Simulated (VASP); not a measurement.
A convergence study with VASP on WC (wc): a few settings are varied, all else stays as given below, so the limit is that of these other settings. The cell's lengths are 1 % over those of the tabulated start and one atom is moved, so it is off equilibrium.

```
CELL_PARAMETERS angstrom
      1.46955    -2.54534     0.00000
      1.46955     2.54534     0.00000
      0.00000     0.00000     2.86840
ATOMIC_POSITIONS crystal
  W  0.00000 0.00000 0.00000
  C  0.35395 0.68729 0.50000
```

These are PBE GGA, VASP's PBE PAW potentials (set 64) (plane waves; VASP) values and carry that method's errors. The last row used: LREAL = Auto, 700 eV cut-off, 12×12×10 Γ-centred mesh, first-order Methfessel-Paxton smearing of 0.10 eV, potentials W_sv C.

```csv
setting,E (eV/atom),pressure (GPa),largest force (eV/Å),plane waves
"ENCUT = 400, LREAL = .FALSE., PREC = Normal",-11.2130,-6.67,0.867,405
"ENCUT = 500, LREAL = .FALSE., PREC = Normal",-11.2094,-5.66,0.867,561
"ENCUT = 600, LREAL = .FALSE., PREC = Normal",-11.2097,-5.74,0.867,728
"ENCUT = 700, LREAL = .FALSE., PREC = Normal",-11.2108,-5.77,0.867,930
"ENCUT = 400, LREAL = .FALSE., PREC = Accurate",-11.2123,-6.70,0.867,405
"ENCUT = 500, LREAL = .FALSE., PREC = Accurate",-11.2093,-5.67,0.867,561
"ENCUT = 600, LREAL = .FALSE., PREC = Accurate",-11.2097,-5.74,0.867,728
"ENCUT = 700, LREAL = .FALSE., PREC = Accurate",-11.2108,-5.77,0.867,930
"ENCUT = 400, LREAL = Auto, PREC = Normal",-11.2134,-6.54,0.870,405
"ENCUT = 500, LREAL = Auto, PREC = Normal",-11.2097,-5.93,0.854,561
"ENCUT = 600, LREAL = Auto, PREC = Normal",-11.2097,-5.39,0.866,728
"ENCUT = 700, LREAL = Auto, PREC = Normal",-11.2111,(withheld),(withheld),930
"ENCUT = 400, LREAL = Auto, PREC = Accurate",-11.2126,-6.73,0.867,405
"ENCUT = 500, LREAL = Auto, PREC = Accurate",-11.2098,-5.67,0.866,561
"ENCUT = 600, LREAL = Auto, PREC = Accurate",-11.2096,-5.72,0.867,728
"ENCUT = 700, LREAL = Auto, PREC = Accurate",-11.2111,(withheld),0.867,930
```

Question: Complete the blanks.

Answer: 
- ENCUT = 700, LREAL = Auto, PREC = Accurate, pressure (GPa): -5.84
- ENCUT = 700, LREAL = Auto, PREC = Normal, pressure (GPa): -5.71
- ENCUT = 700, LREAL = Auto, PREC = Normal, largest force (eV/Å): 0.865

Left out are rungs that failed or repeat a setting and relaxations that didn't move; long series are thinned to 24 rows.

The compound is WC in the wc structure. The cell was not relaxed at this level, it is distorted from the ideal structure.
